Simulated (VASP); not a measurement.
**Li (space group Fm-3m): computed properties**

Calculation: LDA (Ceperley-Alder, Perdew-Zunger), VASP's LDA PAW potentials (set 64) (plane waves; VASP).

```
Property                                                               Value
----------------------------------  ----------------------------------------
space group                                                      Fm-3m (225)
cell                                 a = b = c = 4.229 Å, α = β = γ = 90.00°
volume per atom                                                18.91 Å³/atom
band gap (over mesh and band path)  none (metal, semimetal or under 0.01 eV)
density                                                           0.61 g/cm³
```

```cif
data_Li
_chemical_formula_sum 'Li1'
_space_group_name_H-M_alt 'P 1'
_space_group_IT_number 1
_cell_length_a 2.99055
_cell_length_b 2.99055
_cell_length_c 2.99055
_cell_angle_alpha 60.000
_cell_angle_beta 60.000
_cell_angle_gamma 60.000
loop_
_space_group_symop_operation_xyz
  'x, y, z'
loop_
_atom_site_label
_atom_site_type_symbol
_atom_site_fract_x
_atom_site_fract_y
_atom_site_fract_z
_atom_site_occupancy
Li1 Li 0.00000 0.00000 0.00000 1
```

The structure comes from a computed database's Li entry (Fm-3m); how it stands against other phases isn't given here. It was relaxed first, which changed the volume by -7 %. Symmetry was kept, so distortions that lower it aren't found.
